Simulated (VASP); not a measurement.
# Ba3Na (Fm-3m) in VASP: a series of runs

Ba3Na is run at these levels: r2SCAN; tasks: single point.

All numbers are computed with VASP 6.6.1; they aren't measurements. Logs are shortened: lines on timing, memory, paths and dates and some standing lists are left out, and cuts for length are marked.

### Step 1. The cell of the first run

The structure is cubic, space group Fm-3m (No. 225). The conventional cell has a = 9.767 Å, b = 9.767 Å, c = 9.767 Å, α = 90.00°, β = 90.00°, γ = 90.00°. Within 5.5 Å of Na (site symmetry m-3m) lie 14 Ba at 4.23 to 4.88 Å. Ba (site symmetry m-3m) has 8 Ba at 4.23 Å and 6 Na at 4.88 Å within 5.5 Å. Within 5.5 Å of Ba (site symmetry -43m) lie 4 Na at 4.23 Å and 10 Ba at 4.23 to 4.88 Å.

### Step 2. Single point, r2SCAN

The input, POSCAR:

```
Ba3Na
1.0
    0.0000000000      4.8835609410      4.8835609410
    4.8835609410      0.0000000000      4.8835609410
    4.8835609410      4.8835609410      0.0000000000
Na Ba
1 3
Direct
    0.0000000000      0.0000000000      0.0000000000
    0.5000000000      0.5000000000      0.5000000000
    0.2500000000      0.2500000000      0.2500000000
    0.7500000000      0.7500000000      0.7500000000
```

The input, INCAR.step1:

```
PREC = Accurate
ENCUT = 520
ISMEAR = 1
SIGMA = 0.1
LREAL = False
LASPH = True
NELM = 60
NBANDS = 26
GGA = PE
ALGO = Normal
EDIFF = 1E-4
LWAVE = True
LCHARG = False
```

The input, INCAR.step2:

```
PREC = Accurate
ENCUT = 520
EDIFF = 1E-6
ISMEAR = 1
SIGMA = 0.1
LREAL = False
LASPH = True
NELM = 60
ALGO = Normal
ISIF = 2
LWAVE = False
LCHARG = False
METAGGA = R2SCAN
LMIXTAU = True
NBANDS = 26
ISTART = 1
```

The input, KPOINTS:

```
regular mesh
0
Gamma
  4 4 4
```

Potentials or basis: VASP PAW PBE potentials, release 64 (Na_pv, Ba_sv).

Run with:

```bash
$ cat potpaw_PBE.64/Na_pv/POTCAR potpaw_PBE.64/Ba_sv/POTCAR > POTCAR
$ cp INCAR.step1 INCAR
$ mpirun -np 1 vasp_std > vasp.out
$ cp INCAR.step2 INCAR
$ mpirun -np 1 vasp_std > vasp.out
```

OUTCAR:

```text
PREC = Accurate
   ENCUT = 520
   EDIFF = 1E-6
   ISMEAR = 1
   LREAL = False
   LASPH = True
   NELM = 60
   ISIF = 2
   METAGGA = R2SCAN
   ISTART = 1

 ion  position               nearest neighbor table
   1  0.000  0.000  0.000-
   2  0.500  0.500  0.500-   3 4.23   3 4.23   3 4.23   3 4.23   4 4.23   4 4.23   4 4.23   4 4.23

   3  0.250  0.250  0.250-   2 4.23   2 4.23   2 4.23   2 4.23
   4  0.750  0.750  0.750-   2 4.23   2 4.23   2 4.23   2 4.23

  LATTYP: Found a face centered cubic cell.
 ALAT       =     9.7671218820

  Lattice vectors:

 A1 = (   0.0000000000,   4.8835609410,   4.8835609410)
 A2 = (   4.8835609410,   0.0000000000,   4.8835609410)
 A3 = (   4.8835609410,   4.8835609410,   0.0000000000)

Analysis of symmetry for initial positions (statically):
=====================================================================
 Subroutine PRICEL returns:
 Original cell was already a primitive cell.

 Routine SETGRP: Setting up the symmetry group for a
 face centered cubic supercell.

 Subroutine GETGRP returns: Found 48 space group operations
 (whereof 48 operations were pure point group operations)
 out of a pool of 48 trial point group operations.

The static configuration has the point symmetry O_h .

Analysis of symmetry for dynamics (positions and initial velocities):
=====================================================================
 Subroutine PRICEL returns:
 Original cell was already a primitive cell.

 Routine SETGRP: Setting up the symmetry group for a
 face centered cubic supercell.

 Subroutine GETGRP returns: Found 48 space group operations
 (whereof 48 operations were pure point group operations)
 out of a pool of 48 trial point group operations.

The dynamic configuration has the point symmetry O_h .

 Subroutine INISYM returns: Found 48 space group operations
 (whereof 48 operations are pure point group operations),
 and found     1 'primitive' translations

----------------------------------------------------------------------------------------

                                     Primitive cell

  volume of cell :     232.9377

  direct lattice vectors                    reciprocal lattice vectors
     0.000000000  4.883560941  4.883560941    -0.102384306  0.102384306  0.102384306
     4.883560941  0.000000000  4.883560941     0.102384306 -0.102384306  0.102384306
     4.883560941  4.883560941  0.000000000     0.102384306  0.102384306 -0.102384306

  length of vectors
     6.906398115  6.906398115  6.906398115     0.177334821  0.177334821  0.177334821

  position of ions in fractional coordinates (direct lattice)
     0.000000000  0.000000000  0.000000000
     0.500000000  0.500000000  0.500000000
     0.250000000  0.250000000  0.250000000
     0.750000000  0.750000000  0.750000000

  ion indices of the primitive-cell ions
   primitive index   ion index
                 1           1
                 2           2
                 3           3
                 4           4

----------------------------------------------------------------------------------------

 KPOINTS: regular mesh

Automatic generation of k-mesh.
 Grid dimensions read from file:
 generate k-points for:    4    4    4

 Generating k-lattice:

  Cartesian coordinates                     Fractional coordinates (reciprocal lattice)
    -0.025596077  0.025596077  0.025596077     0.250000000  0.000000000  0.000000000
     0.025596077 -0.025596077  0.025596077     0.000000000  0.250000000  0.000000000
     0.025596077  0.025596077 -0.025596077     0.000000000  0.000000000  0.250000000

  Length of vectors
     0.044333705  0.044333705  0.044333705

  Shift w.r.t. Gamma in fractional coordinates (k-lattice)
     0.000000000  0.000000000  0.000000000

 Subroutine IBZKPT returns following result:
 ===========================================

 Found      8 irreducible k-points:

 Following reciprocal coordinates:
            Coordinates               Weight
  0.000000  0.000000  0.000000      1.000000
  0.250000  0.000000  0.000000      8.000000
  0.500000  0.000000  0.000000      4.000000
  0.250000  0.250000  0.000000      6.000000
  0.500000  0.250000  0.000000     24.000000
 -0.250000  0.250000  0.000000     12.000000
  0.500000  0.500000  0.000000      3.000000
 -0.250000  0.500000  0.250000      6.000000
   k-points           NKPTS =      8   k-points in BZ     NKDIM =      8   number of bands    NBANDS=     26
   number of dos      NEDOS =    301   number of ions     NIONS =      4
   total plane-waves  NPLWV = 157464
   dimension x,y,z NGX =    54 NGY =   54 NGZ =   54
   dimension x,y,z NGXF=   108 NGYF=  108 NGZF=  108
   ions per type =               1   3
   NGX,Y,Z   is equivalent  to a cutoff of  13.00, 13.00, 13.00 a.u.
   NGXF,Y,Z  is equivalent  to a cutoff of  26.00, 26.00, 26.00 a.u.
 SYSTEM =  unknown system
   PREC   = accura    normal or accurate (medium, high low for compatibility)
   ISTART =      1    job   : 0-new  1-cont  2-samecut
   ICHARG =      0    charge: 1-file 2-atom 10-const
   ISPIN  =      1    spin polarized calculation?
   LNONCOLLINEAR =      F non collinear calculations
   LSORBIT =      F    spin-orbit coupling
   LASPH  =      T    aspherical Exc in radial PAW
   ENCUT  =  520.0 eV  38.22 Ry    6.18 a.u.  12.84 12.84 12.84*2*pi/ulx,y,z
   NELM   =     60;   NELMIN=  2; NELMDL=  0     # of ELM steps
   EDIFF  = 0.1E-05   stopping-criterion for ELM
   LREAL  =      F    real-space projection
   EDIFFG = 0.1E-04   stopping-criterion for IOM
   NSW    =      0    number of steps for IOM
   IBRION =     -1    ionic relax: 0-MD 1-quasi-New 2-CG
   NFREE  =      0    steps in history (QN), initial steepest desc. (CG)
   ISIF   =      2    stress and relaxation
   ISYM   =      2    0-nonsym 1-usesym 2-fastsym
   POTIM  = 0.5000    time-step for ionic-motion
   TEBEG  =    0.0;   TEEND  =   0.0 temperature during run
   PSTRESS=    0.0 pullay stress
   NELECT =      37.0000    total number of electrons
   NUPDOWN=      -1.0000    fix difference up-down
   EMIN   =  10.00;   EMAX   =-10.00  energy-range for DOS
   EFERMI =   0.00;   METHOD = LEGACY
   ISMEAR =     1;   SIGMA  =   0.10  broadening in eV -4-tet -1-fermi 0-gaus
   EFERMI_NEDOS =   21; number of points for ismear=-14 and -15
   IALGO  =     38    algorithm
   IMIX   =      4    mixing-type and parameters
     AMIX     =   0.40;   BMIX     =  1.00
     AMIX_MAG =   1.60;   BMIX_MAG =  1.00
  volume/ion in A,a.u.               =      58.23       392.99
  Fermi-wavevector in a.u.,A,eV,Ry     =   0.886602  1.675435 10.695042  0.786063
  Thomas-Fermi vector in A             =   2.007790
   LORBIT       =      0    0 simple, 1 ext, 2 COOP (PROOUT), +10 PAW based schemes
   METAGGA = R2SCAN    functional components
   LHFCALC =     F    Hartree Fock is set to
   AEXX    =    0.0000 exact exchange contribution
   IVDW    =     0    specifies the selected vdW correction
   LEPSILON=     F    determine dielectric tensor
   LRPA    =     F    only Hartree local field effects (RPA)
 non-spin polarized calculation
 Methfessel and Paxton  Order N= 1 SIGMA  =   0.10
  energy-cutoff  :      520.00
  volume of cell :      232.94
 maximum number of plane-waves:      6314
 NGX is ok and might be reduce to    54
   NGX = 25   NGY = 25   NGZ = 25

 number of electron      36.9999990 magnetization

 Free energy of the ion-electron system (eV)
  ---------------------------------------------------
  ext. energy  EPLUGINS =         0.00000000
  ---------------------------------------------------
  free energy    TOTEN  =       -82.47991195 eV

  energy without entropy =      -82.46842918  energy(sigma->0) =      -82.47608436

 E-fermi :   1.3970     XC(G=0):  -7.5851

 val. band max:        1.3782208061   @ k =   0.5000   0.0000   0.0000
 cond. band min:       1.3977824108   @ k =   0.5000   0.2500   0.0000
 fundamental gap:      0.0195616047
 Fermi energy:         1.3969957772

 k-point     1 :       0.0000    0.0000    0.0000
  band No.  band energies     occupation
      1     -28.7563      2.00000
      2     -28.6711      2.00000
      3     -28.6639      2.00000
      4     -23.9452      2.00000
      5     -23.9448      2.00000
      6     -23.9448      2.00000
[... 18 lines left out ...]
     25       4.6203      0.00000
     26       4.6210      0.00000

 k-point     2 :       0.2500    0.0000    0.0000
  band No.  band energies     occupation
      1     -28.7494      2.00000
      2     -28.6733      2.00000
      3     -28.6687      2.00000
      4     -23.9452      2.00000
      5     -23.9448      2.00000
      6     -23.9448      2.00000
[... 18 lines left out ...]
     25       3.8890      0.00000
     26       3.9708      0.00000

 k-point     3 :       0.5000    0.0000    0.0000
  band No.  band energies     occupation
      1     -28.7413      2.00000
      2     -28.6781      2.00000
      3     -28.6721      2.00000
      4     -23.9452      2.00000
      5     -23.9448      2.00000
      6     -23.9448      2.00000
[... 18 lines left out ...]
     25       2.9125     -0.00000
     26       3.3534     -0.00000

 k-point     4 :       0.2500    0.2500    0.0000
  band No.  band energies     occupation
      1     -28.7470      2.00000
      2     -28.6734      2.00000
      3     -28.6710      2.00000
      4     -23.9452      2.00000
      5     -23.9448      2.00000
      6     -23.9448      2.00000
[... 18 lines left out ...]
     25       3.8954      0.00000
     26       3.8958      0.00000

 k-point     5 :       0.5000    0.2500    0.0000
  band No.  band energies     occupation
      1     -28.7385      2.00000
      2     -28.6777      2.00000
      3     -28.6753      2.00000
      4     -23.9452      2.00000
      5     -23.9448      2.00000
      6     -23.9448      2.00000
[... 18 lines left out ...]
     25       3.1425     -0.00000
     26       3.2996     -0.00000

 k-point     6 :      -0.2500    0.2500    0.0000
  band No.  band energies     occupation
      1     -28.7415      2.00000
      2     -28.6757      2.00000
      3     -28.6742      2.00000
      4     -23.9452      2.00000
      5     -23.9448      2.00000
      6     -23.9448      2.00000
[... 18 lines left out ...]
     25       3.0976     -0.00000
     26       3.4883      0.00000

 k-point     7 :       0.5000    0.5000    0.0000
  band No.  band energies     occupation
      1     -28.7353      2.00000
      2     -28.6805      2.00000
      3     -28.6757      2.00000
      4     -23.9452      2.00000
      5     -23.9448      2.00000
      6     -23.9448      2.00000
[... 18 lines left out ...]
     25       2.9844     -0.00000
     26       3.5171      0.00000

 k-point     8 :      -0.2500    0.5000    0.2500
  band No.  band energies     occupation
      1     -28.7353      2.00000
      2     -28.6781      2.00000
      3     -28.6781      2.00000
      4     -23.9452      2.00000
      5     -23.9448      2.00000
      6     -23.9448      2.00000
[... 18 lines left out ...]
     25       3.0868     -0.00000
     26       3.0868     -0.00000

------------------------ aborting loop because EDIFF is reached ----------------------------------------

  FORCE on cell =-STRESS in cart. coord.  units (eV):
  Direction    XX          YY          ZZ          XY          YZ          ZX
  --------------------------------------------------------------------------------------
  -------------------------------------------------------------------------------------
  Total        0.3063903      0.3063903      0.3063903     -0.0000000     -0.0000000      0.0000000
  in kB        2.1073943      2.1073943      2.1073943     -0.0000000     -0.0000000      0.0000000
  external PRESSURE =       2.1073943 kB  Pullay stress =       0.0000000 kB

 VOLUME and BASIS-vectors are now :
 -----------------------------------------------------------------------------
  energy-cutoff  :      520.00
  volume of cell :      232.94
      direct lattice vectors                 reciprocal lattice vectors
     0.000000000  4.883560941  4.883560941    -0.102384306  0.102384306  0.102384306
     4.883560941  0.000000000  4.883560941     0.102384306 -0.102384306  0.102384306
     4.883560941  4.883560941  0.000000000     0.102384306  0.102384306 -0.102384306

 POSITION                                       TOTAL-FORCE (eV/Angst)
 -----------------------------------------------------------------------------------
      0.00000      0.00000      0.00000         0.000000     -0.000000     -0.000000
      4.88356      4.88356      4.88356         0.000000     -0.000000     -0.000000
      2.44178      2.44178      2.44178         0.000000      0.000000      0.000000
      7.32534      7.32534      7.32534        -0.000000     -0.000000     -0.000000
 -----------------------------------------------------------------------------------
    total drift:                                0.000000      0.000000     -0.000000

  FREE ENERGIE OF THE ION-ELECTRON SYSTEM (eV)
  ---------------------------------------------------
  free  energy   TOTEN  =       -82.4799119483 eV

  energy  without entropy=      -82.4684291807  energy(sigma->0) =      -82.47608436
```

It took 12 min on 1 thread of Intel Xeon 8259CL, shared host; peak memory 0.44 GiB.

What came out:

- Free energy: -82.4799 eV
- Pressure: 0.2 GPa
- Band gap on the k mesh: zero (an odd number of electrons rules out a gap without spin polarisation)

Caveat: the PAW data sets were made with another functional, which shifts forces and pressure a little; spin-orbit coupling is left out, which moves the levels of the heavy elements.

### Step 3. Single point, r2SCAN

This run uses another cell than the first one, of 59.12 Å³/atom.

The input, POSCAR:

```
Ba3Na
1.0
    0.0000000000      4.9082258086      4.9082258086
    4.9082258086      0.0000000000      4.9082258086
    4.9082258086      4.9082258086      0.0000000000
Na Ba
1 3
Direct
    0.0000000000      0.0000000000      0.0000000000
    0.5000000000      0.5000000000      0.5000000000
    0.2500000000      0.2500000000      0.2500000000
    0.7500000000      0.7500000000      0.7500000000
```

The input, INCAR.step1:

```
ALGO = Normal
EDIFF = 1E-4
ENCUT = 520
GGA = PE
ISMEAR = 1
LASPH = T
LCHARG = F
LREAL = F
LWAVE = T
NBANDS = 26
NELM = 100
PREC = Accurate
SIGMA = 0.1
```

The input, INCAR.step2:

```
ALGO = Normal
EDIFF = 1E-7
ENCUT = 520
ISIF = 2
ISMEAR = 1
ISTART = 1
LASPH = T
LCHARG = T
LELF = T
LMIXTAU = T
LREAL = F
LVHAR = T
LWAVE = F
METAGGA = R2SCAN
NBANDS = 26
NELM = 100
PREC = Accurate
SIGMA = 0.1
```

The input, KPOINTS:

```
k-points
0
Gamma
  4 4 4
```

Potentials or basis: VASP PAW PBE potentials, release 64 (Na_pv, Ba_sv).

Run with:

```bash
$ cat potpaw_PBE.64/Na_pv/POTCAR potpaw_PBE.64/Ba_sv/POTCAR > POTCAR
$ cp INCAR.step1 INCAR
$ mpirun -np 1 vasp_std > vasp.out
$ cp INCAR.step2 INCAR
$ mpirun -np 1 vasp_std > vasp.out
```

Run time: 13 min. Hardware: 1 thread of Intel Xeon 8259CL, shared host; peak memory 0.45 GiB.

It converged, with:

* Free energy: -82.4835 eV
* Pressure: 0.1 GPa
* Band gap on the k mesh: zero (an odd number of electrons rules out a gap without spin polarisation)

Levels at points of the mesh, in eV from the Fermi level:
| k point | band 16 | band 17 | band 18 | band 19 | band 20 | band 21 | band 22 | band 23 |
| --- | --- | --- | --- | --- | --- | --- | --- | --- |
| (0.00, 0.00, 0.00) | -2.93 | -0.21 | -0.21 | 0.28 | 0.28 | 0.28 | 1.02 | 1.02 |
| (0.50, 0.00, 0.00) | -1.47 | -1.36 | -0.01 | -0.01 | 0.61 | 0.84 | 0.84 | 0.98 |
| (0.50, 0.50, 0.00) | -1.15 | -1.12 | -0.50 | -0.49 | 0.85 | 1.00 | 1.00 | 1.04 |

Caveat: the PAW data sets were made with another functional, which shifts forces and pressure a little; spin-orbit coupling is left out, which moves the levels of the heavy elements.

### Step 4. Single point, r2SCAN

This run uses another cell than the first one, of 60.01 Å³/atom.

The input, POSCAR:

```
Ba3Na
1.0
    0.0000000000      4.9326452444      4.9326452444
    4.9326452444      0.0000000000      4.9326452444
    4.9326452444      4.9326452444      0.0000000000
Na Ba
1 3
Direct
    0.0000000000      0.0000000000      0.0000000000
    0.5000000000      0.5000000000      0.5000000000
    0.2500000000      0.2500000000      0.2500000000
    0.7500000000      0.7500000000      0.7500000000
```

The input, INCAR.step1:

```
ALGO = Normal ; EDIFF = 1E-4
ENCUT = 520 ; GGA = PE
ISMEAR = 1 ; LASPH = T
LCHARG = F ; LREAL = F
LWAVE = T ; NBANDS = 26
NELM = 80 ; PREC = Accurate
SIGMA = 0.1
```

The input, INCAR.step2:

```
ALGO = Normal ; EDIFF = 1E-6
ENCUT = 520 ; ISIF = 2
ISMEAR = 1 ; ISTART = 1
LASPH = T ; LCHARG = F
LMIXTAU = T ; LREAL = F
LWAVE = F ; METAGGA = R2SCAN
NBANDS = 26 ; NELM = 80
PREC = Accurate ; SIGMA = 0.1
```

KPOINTS is that of step 3.

Run with:

```bash
$ cat potpaw_PBE.64/Na_pv/POTCAR potpaw_PBE.64/Ba_sv/POTCAR > POTCAR
$ cp INCAR.step1 INCAR
$ mpirun -np 1 vasp_std > vasp.out
$ cp INCAR.step2 INCAR
$ mpirun -np 1 vasp_std > vasp.out
```

Run time: 9.2 min. Hardware: 1 thread of Intel Xeon 8259CL, shared host; peak memory 0.45 GiB.

Results (log left out):

* Free energy: -82.4849 eV
* Pressure: 0.0 GPa
* Band gap on the k mesh: zero (an odd number of electrons rules out a gap without spin polarisation)

Levels at points of the mesh, in eV from the Fermi level:
| k point | band 14 | band 15 | band 16 | band 17 | band 18 | band 19 | band 20 | band 21 | band 22 | band 23 |
| --- | --- | --- | --- | --- | --- | --- | --- | --- | --- | --- |
| (0.00, 0.00, 0.00) | -14.75 | -14.75 | -2.92 | -0.19 | -0.19 | 0.28 | 0.28 | 0.28 | 1.00 | 1.00 |
| (0.50, 0.00, 0.00) | -14.74 | -14.74 | -1.47 | -1.36 | 0.00 | 0.00 | 0.61 | 0.84 | 0.84 | 0.97 |
| (0.50, 0.50, 0.00) | -14.74 | -14.74 | -1.14 | -1.13 | -0.52 | -0.48 | 0.86 | 0.97 | 0.97 | 1.04 |

Caveat: the PAW data sets were made with another functional, which shifts forces and pressure a little; spin-orbit coupling is left out, which moves the levels of the heavy elements.

### Step 5. Summary

```csv
cell,gap on the mesh (eV),pressure (GPa)
"a = 6.906 Å, angles 60.0°, 4 atoms",none,0.2
"a = 6.941 Å, angles 60.0°, 4 atoms",none,0.1
"a = 6.976 Å, angles 60.0°, 4 atoms",none,0.0
```

Alike in all rows: task single point; level r2SCAN; potentials or basis VASP PAW PBE potentials, release 64 (Na_pv, Ba_sv); no spin polarisation; k mesh 4 × 4 × 4; cutoff (eV) 520; smearing methfessel-paxton 0.1 eV.

Caveats: the PAW data sets were made with another functional, which shifts forces and pressure a little; spin-orbit coupling is left out, which moves the levels of the heavy elements.

Absolute energies hang on the potentials; compare differences alone.
